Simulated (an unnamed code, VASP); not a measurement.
## Sb in two plane-wave programs

One calculation is typed for both programs; each brings its own data sets. How far apart do they land? The cell is taken from a series of runs on this material, whose earlier steps may have relaxed, scaled, displaced or heated it; both programs get it as it stands.

Method: plane waves, with VASP 6.6.1 beside it; PBE, in the unnamed code.

## 1. The structure

The cell holds 2 atoms: 2 Sb. Cell: a = 4.123 Å, b = 4.092 Å, c = 27.080 Å, α = 90.0°, β = 90.0°, γ = 120.2°. Vacuum lies along c.

## 2. The unnamed code: zone-centre phonons, PBE, pair 1

The unnamed code runs on its PAW soft_1 files.

Second derivatives magnify differences that forces hide, and they need a tight electronic threshold.

Input file input.yaml:

```yaml
crystal:
  lattice:
    - [4.1232575468, 0.0, 0.0]
    - [-2.0616287734, 3.535137324, 0.0]
    - [0.0, 0.0, 27.08]
  atoms:
    - { symbol: Sb, position: [0.3328558903, 0.6657117807, 0.3995727782] }
    - { symbol: Sb, position: [0.6671441097, 0.3342882193, 0.338979659] }
  periodic: [true, true, false]
kpoints:
  mp_grid: { grid: [9, 9, 1] }
hamiltonian:
  xc: pbe
  pseudopotentials: { kind: paw, paw: { folder: soft_1 } }
scf:
  occupations: { method: fixed }
output:
  eigenvalues: true
phonons:
  method: dfpt
```

On the command line:

```console
$ dft run input.yaml --threads 4 --pin off --max-ram 16384MiB --backend cpu --events-out ev --progress --plain --runs-dir out
```

Numbers of over 12 decimals in the logs are rounded to 6 here.

The program printed:

```text
Warning: crystal.symmetry: narrowed to the stabiliser of the run's FFT grids — unitary ops 4 → 2. A phonons.method: dfpt run fills in the rows of the dynamical matrix that it does not solve by its symmetry operations, which is exact only for operations that map its FFT grids onto themselves: filled in by any other, the frequencies could depend on the order in which like atoms are typed, or, by more than the grids' own error, on where the crystal sits among the grids' points. Excluded: 2 operations. The run can therefore solve more perturbations, solve them on more k-points, or both, and cost more. [rest of the remark cut]
Engine: dft, aarch64-unknown-linux-gnu
Pseudopotentials: kind: paw
Pseudopotential: Sb, paw, valence charge 15, recommended cutoff 420 eV (normal), soft_1/Sb.paw
Functional definition: PBE
  parameter kappa = 0.804
  parameter beta = 0.066725
  exchange = pbe_x(kappa = kappa, mu = beta*pi^2/3)
  correlation = pbe_c(beta = beta)
Crystal: 2 atoms, lattice volume = 394.726 Å³
Basis set: ecut = 420 eV, 7643 PW (Γ), exchange–correlation on 60×60×384 points (8 copies of the dense FFT grid, shifted against one another)
Bands: 19, of which v1, the nominal top of the filled ones, is band 15 counted from 1 (14 counted from 0)
Symmetry: 4 space group operations
k-points: 25 of 81 (irreducible under 2 space group operations, time reversal used)
Non-local potential: Sb, projectors of the file, l = 0: 2, l = 1: 2, l = 2: 2, l = 3: 1
PAW form: soft (Blöchl's): semilocal exchange-correlation on the pseudo side does not see the compensation charge
PAW one-centre angular grid: Sb, 590 points (default); XC on 64 Gauss nodes
Initial density: superposition of atomic densities (neutral atoms: chi_scale 0, normalization atom)
Initial wavefunctions: pseudopotential atomic-orbital guess
Functional: x = pbe(κ = 0.804, μ = 0.219515), c = pbe(β = 0.066725)
iter 1 solved again at ethr=7.88e-4 eV; its pass at ethr=3.10e-3 eV (dr2=2.37e-1 eV) is discarded
SCF iter   1: F=—  HF=-12969.020688 eV  |F-HF|=—  |Δ(HF+E_count)|=         —  Δρ=7.63e-3  dr2=2.40e-1  ethr=7.88e-4  ⟨swp⟩=2.1  Hψ=3454  notcnv=0  defer=42
preconditioner: auto → Resta (q_TF=auto, 1.776 Å⁻¹)  ε∞=1.5  [insulator: Δε(μ)=1.273 eV  Ē_g=8.011 eV  n_scr=18 (ndim 8)  ℏωp=5.9 eV  f_vac=0.767  ε∞_Penn≈1.5  vacuum switching on, ρ_ref=4.7e-3 e/Å³]
SCF iter   2: F=—  HF=-12968.993217 eV  |F-HF|=—  |Δ(HF+E_count)|=   2.75e-2  Δρ=4.01e-3  dr2=5.80e-2  ethr=7.88e-4  ⟨swp⟩=2.2  Hψ=561  notcnv=0  defer=48
SCF iter   3: F=—  HF=-12968.990532 eV  |F-HF|=—  |Δ(HF+E_count)|=   2.68e-3  Δρ=5.31e-4  dr2=4.87e-4  ethr=1.93e-4  ⟨swp⟩=4.0  Hψ=976  notcnv=0  defer=50
SCF iter   4: F=—  HF=-12968.990570 eV  |F-HF|=—  |Δ(HF+E_count)|=   3.78e-5  Δρ=1.03e-4  dr2=4.87e-5  ethr=1.62e-6  ⟨swp⟩=2.8  Hψ=995  notcnv=0  defer=50
SCF iter   5: F=—  HF=-12968.990584 eV  |F-HF|=—  |Δ(HF+E_count)|=   1.39e-5  Δρ=1.69e-5  dr2=3.95e-6  ethr=1.62e-7  ⟨swp⟩=3.0  Hψ=980  notcnv=0  defer=49
SCF iter   6: F=—  HF=-12968.990585 eV  |F-HF|=—  |Δ(HF+E_count)|=   1.15e-6  Δρ=6.59e-6  dr2=2.62e-7  ethr=1.32e-8  ⟨swp⟩=3.6  Hψ=1031  notcnv=0  defer=47
SCF iter   7: F=—  HF=-12968.990623 eV  |F-HF|=—  |Δ(HF+E_count)|=   3.81e-5  Δρ=1.98e-6  dr2=1.82e-8  ethr=8.73e-10  ⟨swp⟩=3.6  Hψ=988  notcnv=0  defer=47
SCF iter   8: F=—  HF=-12968.990623 eV  |F-HF|=—  |Δ(HF+E_count)|=  2.31e-10  Δρ=2.70e-7  dr2=2.89e-10  ethr=6.05e-11  ⟨swp⟩=2.8  Hψ=910  notcnv=0  defer=47
SCF iter   9: F=-12968.990623 eV  HF=-12968.990623 eV  |F-HF|=2.73e-11  |Δ(HF+E_count)|=  2.53e-10  Δρ=5.02e-8  dr2=1.02e-11  ethr=1.00e-12  ⟨swp⟩=22.2  Hψ=5017  notcnv=0
SCF 1 converged in 9 iterations: F = -12968.990623 eV  dr2 = 1.02e-11
  greatest PAW one-centre occupation: 0.996 electrons in one spin orbital (limit 2), on the Sb atom at site 1 (counted from 0), in its partial waves of l = 2
DFPT response loops at Γ: preconditioner auto → none (the input reference at scf.mixing.eps_inf says where Resta's filter doesn't serve); β = 0.50; Broyden in place of MSR1
SCF converged after 9 iterations
Free energy (F): -12968.990623 eV
Harris-Foulkes:  -12968.990623 eV  (|F-HF|=2.73e-11)
Internal energy: -12968.990623 eV  (E = F + TS)
E sigma→0 (E₀):  -12968.990623 eV
Fermi energy:    -4.747232 eV
--- Per-component energies (eV) ---
  E_band       = -757.676022
  E_kinetic    = 323.969398
  E_local      = -34958.934519  (includes V_loc(G=0)·N_el)
  E_nonlocal   = 779.375140
  E_hartree    = 16995.819643
  E_xc         = -196.462725
  E_vxc        = -179.711734  (∫ρ·V_xc dr)
  E_paw        = -9087.172536  (= ΣΔE_a)
  E_vpaw       = -714.014148  (= ΣTr[D̂ρ^β])
  E_aug_tail   = 0.000276  (compensation charges beyond the density's cutoff)
  E_ewald      = 13174.414700
  E_smearing   = -0.000000  (= −TS)
  E_closure    = -0.000000  (closes the sum)
  Σ components = -12968.990623   (vs F -12968.990623, Δ=0.00e0)
--- Band table (eV; the first three rows and the last of 25) ---
  k-point 0: bands = [... 11 lower, -11.1520, -5.4512, -4.8247, -4.7472, -3.1735, -2.0210, -1.9724, -0.5341]
  k-point 1: bands = [... 11 lower, -11.1445, -5.8445, -5.3935, -5.1165, -2.7423, -1.8865, -1.7514, -0.3532]
  k-point 2: bands = [... 11 lower, -11.2314, -7.1724, -5.6660, -5.3408, -3.3722, -1.3784 (-1.3784°), -1.2765, -0.0301]
  k-point 24: bands = [... 11 lower, -11.9827, -7.4924, -7.4886, -5.6735, -2.5245, -2.3152, -0.8831, 1.0520]
  ° read free of the cell's end (the report's vacuum.weakly_bound_levels)
--- Phonons (Γ-DFPT): 6 representative perturbations + reference, on 25 of 81 k-points (Σ response iterations 21) ---
  ASR residual: 1.283e-4 → 0.000e0 eV/Å²; symmetrization residual: 3.333e-5 eV/Å²
  The last average, over the group as it would stand without the narrowing to the FFT grids, took up to 0.000e0 eV/Å² of the zone centre's force constants
  ASR residual per site (eV/Å²): 1.27e-4 1.28e-4
  Γ frequencies (cm⁻¹): 0.00 0.00 0.00 159.38 160.11 199.66
  non-analytic LO–TO correction: not included (Born effective charges unavailable; polar crystals: no LO–TO splitting at Γ)
```

Elapsed: 35 s, on 4 threads of Arm Neoverse V1, shared host; peak memory 1.1 GiB.

The column dr2 measures how far the density is from self-consistency, as an energy; F and HF (Harris–Foulkes) agree once it is small.

## 3. VASP: zone-centre phonons, PBE, pair 1

The same cell, functional and mesh now go to VASP, with its own data sets.

Lines of VASP's logs that name or quote its potential files are left out.

Input file INCAR:

```
SYSTEM = Sb
PREC = Accurate
ENCUT = 500
EDIFF = 1E-08
NELM = 120
ISMEAR = 0
SIGMA = 0.01
LREAL = .FALSE.
ALGO = Normal
GGA = PE
NBANDS = 11
LORBIT = 11
LWAVE = .FALSE.
LCHARG = .FALSE.
ISIF = 2
IBRION = 8
LASPH = .TRUE.
GGA_COMPAT = .FALSE.
EFERMI = MIDGAP
NELMDL = -8
KPAR = 2
```

Input file POSCAR:

```
Sb
1.0
    4.1232575468      0.0000000000      0.0000000000
   -2.0616287734      3.5351373240      0.0000000000
    0.0000000000      0.0000000000     27.0800000000
Sb
2
Direct
    0.3328558904      0.6657117806      0.3995727782
    0.6671441096      0.3342882192      0.3389796590
```

Input file KPOINTS:

```
Automatic mesh
0
Gamma
9 9 1
0 0 0
```

Potentials, in the order of the species: Sb (PBE family, release 64).

On the command line:

```console
$ mpirun -np 2 vasp_std
```

The program printed:

```text
[banner, memory and clock lines left out]
running    2 mpi-ranks, on    1 nodes
 distrk:  each k-point on    1 cores,    2 groups
 distr:  one band on    1 cores,    1 groups

 POSCAR found type information on POSCAR Sb
 POSCAR found :  1 types and       2 ions
 LDA part: xc-table for (Slater+PW92), standard interpolation
 POSCAR, INCAR and KPOINTS ok, starting setup
 FFT: planning ... GRIDC
 FFT: planning ... GRID_SOFT
 FFT: planning ... GRID
 WAVECAR not read
 entering main loop
       N       E                     dE             d eps       ncg     rms          rms(c)
DAV:   1     0.542854798260E+02    0.54285E+02   -0.23971E+03   550   0.532E+02
DAV:   2    -0.344263439989E+01   -0.57728E+02   -0.52128E+02   863   0.831E+01
DAV:   3    -0.807243385095E+01   -0.46298E+01   -0.46152E+01   811   0.321E+01
DAV:   4    -0.814626266987E+01   -0.73829E-01   -0.73809E-01   713   0.489E+00
DAV:   5    -0.814849948584E+01   -0.22368E-02   -0.22368E-02   761   0.992E-01
DAV:   6    -0.814857978194E+01   -0.80296E-04   -0.80296E-04   762   0.151E-01
DAV:   7    -0.814858358859E+01   -0.38066E-05   -0.38066E-05   803   0.247E-02
DAV:   8    -0.814858363578E+01   -0.47191E-07   -0.47115E-07   770   0.262E-03    0.296E+00
DAV:   9    -0.812162341287E+01    0.26960E-01   -0.13409E-02   616   0.595E-01    0.183E+00
DAV:  10    -0.810340614876E+01    0.18217E-01   -0.35624E-02   660   0.967E-01    0.101E-01
DAV:  11    -0.810334602134E+01    0.60127E-04   -0.17741E-03   686   0.225E-01    0.395E-02
DAV:  12    -0.810316212861E+01    0.18389E-03   -0.27043E-04   774   0.842E-02    0.201E-02
DAV:  13    -0.810314319435E+01    0.18934E-04   -0.58051E-05   663   0.328E-02    0.124E-02
DAV:  14    -0.810316555069E+01   -0.22356E-04   -0.35109E-05   610   0.211E-02    0.653E-03
[...]
DAV:  19    -0.810339502423E+01   -0.79620E-05   -0.27311E-07   758   0.138E-03    0.401E-04
DAV:  20    -0.810340006021E+01   -0.50360E-05   -0.12726E-07   615   0.854E-04    0.197E-04
DAV:  21    -0.810340201559E+01   -0.19554E-05   -0.46533E-08   676   0.510E-04    0.754E-05
DAV:  22    -0.810340268200E+01   -0.66641E-06   -0.11172E-08   728   0.235E-04    0.263E-05
DAV:  23    -0.810340285290E+01   -0.17090E-06   -0.21242E-09   693   0.111E-04    0.107E-05
DAV:  24    -0.810340289979E+01   -0.46892E-07    0.33416E-10   703   0.462E-05    0.480E-06
DAV:  25    -0.810340291125E+01   -0.11457E-07    0.72089E-10   491   0.188E-05    0.121E-06
DAV:  26    -0.810340291483E+01   -0.35827E-08    0.76950E-10   500   0.968E-06
   1 F= -.81034029E+01 E0= -.81034029E+01  d E =0.000000E+00
 Linear response reoptimize wavefunctions to high precision
DAV:   1    -0.810340291516E+01   -0.32685E-09    0.78952E-10   531   0.296E-06
DAV:   2    -0.810340291515E+01    0.52296E-11    0.79434E-10   449   0.824E-07
 Linear response DOF=           3
 Linear response progress:
  Degree of freedom:   1/  3
       N       E                     dE             d eps       ncg     rms          rms(c)
RMM:   1    -0.236966882145E-01   -0.23697E-01    0.21864E-02  1917   0.112E+00
RMM:   2    -0.231502764726E-01    0.54641E-03   -0.16051E-03  1448   0.239E-01    0.477E-02
RMM:   3    -0.231306971994E-01    0.19579E-04   -0.72415E-05  1419   0.536E-02    0.268E-02
RMM:   4    -0.231026953406E-01    0.28002E-04   -0.12112E-05  1525   0.228E-02    0.469E-03
RMM:   5    -0.230983346815E-01    0.43607E-05   -0.10922E-06  1585   0.687E-03    0.162E-03
RMM:   6    -0.230947389939E-01    0.35957E-05   -0.18856E-07  1610   0.214E-03    0.375E-04
RMM:   7    -0.230940239023E-01    0.71509E-06   -0.18550E-08  1671   0.644E-04    0.165E-04
RMM:   8    -0.230936302118E-01    0.39369E-06   -0.57017E-09  1655   0.272E-04    0.212E-05
RMM:   9    -0.230936805056E-01   -0.50294E-07   -0.53369E-09  1723   0.809E-05    0.121E-05
RMM:  10    -0.230937030595E-01   -0.22554E-07   -0.58680E-09  1636   0.390E-05    0.198E-06
RMM:  11    -0.230937033777E-01   -0.31823E-09   -0.11827E-09  1763   0.122E-05    0.106E-06
 first order change of Fermi-energy  -0.35787E-03
 force on displaced ion       1 direction 1 :  -5.831   0.001   0.001
 Linear response progress:
  Degree of freedom:   2/  3
       N       E                     dE             d eps       ncg     rms          rms(c)
RMM:   1    -0.238619353573E-01   -0.23862E-01    0.18210E-02  1146   0.112E+00
RMM:   2    -0.230601109917E-01    0.80182E-03   -0.17498E-03   888   0.248E-01    0.475E-02
RMM:   3    -0.230357922785E-01    0.24319E-04   -0.72095E-05   867   0.538E-02    0.267E-02
RMM:   4    -0.230069053459E-01    0.28887E-04   -0.12361E-05   934   0.227E-02    0.470E-03
RMM:   5    -0.230026463190E-01    0.42590E-05   -0.11260E-06   961   0.688E-03    0.163E-03
RMM:   6    -0.229993317671E-01    0.33146E-05   -0.17432E-07   990   0.215E-03    0.384E-04
RMM:   7    -0.229986184686E-01    0.71330E-06   -0.16297E-08  1021   0.636E-04    0.171E-04
RMM:   8    -0.229982335849E-01    0.38488E-06   -0.19286E-09  1003   0.265E-04    0.241E-05
RMM:   9    -0.229982428039E-01   -0.92190E-08   -0.84985E-10  1041   0.815E-05    0.116E-05
 first order change of Fermi-energy  -0.63946E+00
 force on displaced ion       1 direction 2 :  -0.000  -5.879   0.066
 Linear response progress:
  Degree of freedom:   3/  3
       N       E                     dE             d eps       ncg     rms          rms(c)
RMM:   1    -0.427564370475E-01   -0.42756E-01    0.28024E-02  1087   0.114E+00
RMM:   2    -0.421509604395E-01    0.60548E-03   -0.16963E-03   920   0.239E-01    0.735E-02
RMM:   3    -0.418771048811E-01    0.27386E-03   -0.17647E-04   989   0.699E-02    0.427E-02
RMM:   4    -0.416620152050E-01    0.21509E-03   -0.15346E-04  1018   0.533E-02    0.129E-02
RMM:   5    -0.416497132949E-01    0.12302E-04   -0.65102E-06   997   0.143E-02    0.803E-03
RMM:   6    -0.416680470727E-01   -0.18334E-04   -0.18714E-06  1029   0.702E-03    0.302E-03
RMM:   7    -0.416746820761E-01   -0.66350E-05   -0.37084E-07  1023   0.294E-03    0.770E-04
RMM:   8    -0.416844164883E-01   -0.97344E-05   -0.10293E-06  1056   0.315E-03    0.594E-04
RMM:   9    -0.416858203166E-01   -0.14038E-05   -0.36624E-08  1031   0.606E-04    0.393E-04
RMM:  10    -0.416892595921E-01   -0.34393E-05   -0.21579E-07  1027   0.107E-03    0.192E-04
RMM:  11    -0.416896110592E-01   -0.35147E-06   -0.18192E-08  1077   0.296E-04    0.152E-04
RMM:  12    -0.416898538779E-01   -0.24282E-06   -0.94361E-08  1106   0.564E-04    0.456E-05
RMM:  13    -0.416899095264E-01   -0.55648E-07   -0.86373E-09  1102   0.158E-04    0.520E-05
RMM:  14    -0.416900987222E-01   -0.18920E-06   -0.22711E-08  1115   0.242E-04    0.329E-05
RMM:  15    -0.416901022727E-01   -0.35505E-08   -0.68610E-10  1064   0.449E-05    0.126E-05
 first order change of Fermi-energy   0.21022E+01
 force on displaced ion       1 direction 3 :  -0.000   0.064  -9.238
 Linear response finished
```

Parts of OUTCAR (step 3):

```text
ion  position               nearest neighbor table
   1  0.333  0.666  0.400-   2 2.88   2 2.88   2 2.88
   2  0.667  0.334  0.339-   1 2.88   1 2.88   1 2.88

  LATTYP: Found a base centered orthorhombic cell.
 ALAT       =     4.1232575468
 B/A-ratio  =     1.7147302995
 C/A-ratio  =     6.5676227334

 Subroutine GETGRP returns: Found  4 space group operations
 (whereof  2 operations were pure point group operations)

The static configuration has the point symmetry C_1h.
 The point group associated with its full space group is C_2h.

 Found     25 irreducible k-points:

   k-points           NKPTS =     25   k-points in BZ     NKDIM =     25   number of bands    NBANDS=     11

   dimension x,y,z NGX =    30 NGY =   30 NGZ =  200
   dimension x,y,z NGXF=    60 NGYF=   60 NGZF=  400

   ENCUT  =  500.0 eV  36.75 Ry    6.06 a.u.   7.52  7.46 49.37*2*pi/ulx,y,z

   NELECT =      10.0000    total number of electrons

 k-points in reciprocal lattice and weights: Automatic mesh
   0.00000000  0.00000000  0.00000000       0.012
   0.11111111  0.00000000  0.00000000       0.049
   0.22222222 -0.00000000  0.00000000       0.049
   0.33333333  0.00000000  0.00000000       0.049
   0.44444444 -0.00000000  0.00000000       0.049
   0.00000000  0.11111111  0.00000000       0.025
   0.11111111  0.11111111  0.00000000       0.049
   0.22222222  0.11111111  0.00000000       0.049
   0.33333333  0.11111111  0.00000000       0.049
[...]
0.00000000  0.44444444  0.00000000       0.025
   0.11111111  0.44444444  0.00000000       0.025

 average (electrostatic) potential at core
       1 -95.3553       2 -95.3553

  Total        0.0945108      0.3306036      0.1361623      0.0000000     -0.0008074      0.0000000
  in kB        0.3836159      1.3419079      0.5526779      0.0000000     -0.0032772      0.0000000
  external PRESSURE =       0.7594005 kB  Pullay stress =       0.0000000 kB

  energy-cutoff  :      500.00
  volume of cell :      394.73
      direct lattice vectors                 reciprocal lattice vectors
     4.123257547  0.000000000  0.000000000     0.242526689  0.141437221  0.000000000
    -2.061628773  3.535137324  0.000000000     0.000000000  0.282874443  0.000000000
     0.000000000  0.000000000 27.080000000     0.000000000  0.000000000  0.036927622

 POSITION                                       TOTAL-FORCE (eV/Angst)
 -----------------------------------------------------------------------------------
      0.00000      2.35338     10.82043         0.000000     -0.000383      0.084225
      2.06163      1.18175      9.17957        -0.000000      0.000383     -0.084225
 -----------------------------------------------------------------------------------
    total drift:                               -0.000000      0.000001     -0.000001

 Eigenvectors and eigenvalues of the dynamical matrix
 ----------------------------------------------------

   1 f  =    6.090429 THz    38.267296 2PiTHz  203.154852 cm-1    25.187980 meV
             X         Y         Z           dx          dy          dz
      0.000000  2.353383 10.820431     0.000000   -0.013659    0.706975
      2.061629  1.181755  9.179569    -0.000000    0.013659   -0.706975

   2 f  =    4.857740 THz    30.522079 2PiTHz  162.036756 cm-1    20.089988 meV
             X         Y         Z           dx          dy          dz
      0.000000  2.353383 10.820431     0.000000   -0.706975   -0.013659
      2.061629  1.181755  9.179569    -0.000000    0.706975    0.013659

   3 f  =    4.838296 THz    30.399909 2PiTHz  161.388177 cm-1    20.009575 meV
             X         Y         Z           dx          dy          dz
      0.000000  2.353383 10.820431     0.707107    0.000000    0.000000
      2.061629  1.181755  9.179569    -0.707107   -0.000000   -0.000000

   4 f  =    0.000000 THz     0.000001 2PiTHz    0.000005 cm-1     0.000001 meV
             X         Y         Z           dx          dy          dz
      0.000000  2.353383 10.820431    -0.027433   -0.250889   -0.660532
      2.061629  1.181755  9.179569    -0.027433   -0.250889   -0.660532

   5 f  =    0.000000 THz     0.000000 2PiTHz    0.000001 cm-1     0.000000 meV
             X         Y         Z           dx          dy          dz
      0.000000  2.353383 10.820431    -0.265311   -0.609002    0.242336
      2.061629  1.181755  9.179569    -0.265311   -0.609002    0.242336

   6 f/i=    0.000000 THz     0.000000 2PiTHz    0.000003 cm-1     0.000000 meV
             X         Y         Z           dx          dy          dz
      0.000000  2.353383 10.820431     0.654872   -0.257237    0.070508
      2.061629  1.181755  9.179569     0.654872   -0.257237    0.070508

 ELASTIC MODULI CONTR FROM IONIC RELAXATION (kBar)
 Direction    XX          YY          ZZ          XY          YZ          ZX
 --------------------------------------------------------------------------------
 XX         -31.1983    -11.3133    -46.4033      0.0000    -22.8059      0.0000
 YY         -11.3133    -31.4862    -45.9491     -0.0000     24.2426     -0.0000
 ZZ         -46.4033    -45.9491    -99.9895      0.0000      0.6560      0.0000
 XY           0.0000     -0.0000      0.0000     -9.3249      0.0000    -23.6009
 YZ         -22.8059     24.2426      0.6560      0.0000    -55.2735      0.0000
 ZX           0.0000     -0.0000      0.0000    -23.6009      0.0000    -59.7328
 --------------------------------------------------------------------------------
```

## 4. Differences

Known differences besides the potentials themselves: fixed occupations in the unnamed code, narrow Gaussian smearing in VASP; the unnamed code cuts the interaction across the vacuum, VASP repeats the sheet without a dipole correction; the data sets hold 30 valence electrons in the unnamed code (on its PAW soft_1 files) and 10 in VASP; the cutoff is 420 eV in the unnamed code and 500 eV in VASP. Total energies have different zeros and are not compared.

Compared:

| quantity | unnamed code | VASP | difference |
| --- | --- | --- | --- |
| optical mode 1 (cm⁻¹) | 159.4 | 161.4 | -1.24 % |
| optical mode 2 (cm⁻¹) | 160.1 | 162.0 | -1.19 % |
| optical mode 3 (cm⁻¹) | 199.7 | 203.2 | -1.72 % |

Modes are paired by rising frequency, not by their patterns, so a pair may set unlike modes beside each other; they are those without the splitting of longitudinal modes. Where the cell holds vacuum, a pressure given here is an average over it and none of the material.

(Part 1 of 2 ends here.)

[Lines on the potential files, build, host, timing and source positions are cut from VASP's logs without a mark.]

[Logs are printed without paths, hosts, clocks, repeated set-up lines and the standing remarks that a program may print on its own settings, such as how far it seeks lower states.]

[Hosts, paths, dates, database ids (printed as entryN), source tags and the programs' standing remarks are cut or masked in the printed files.]

[VASP runs that did not converge can be left out without a line of their own.]
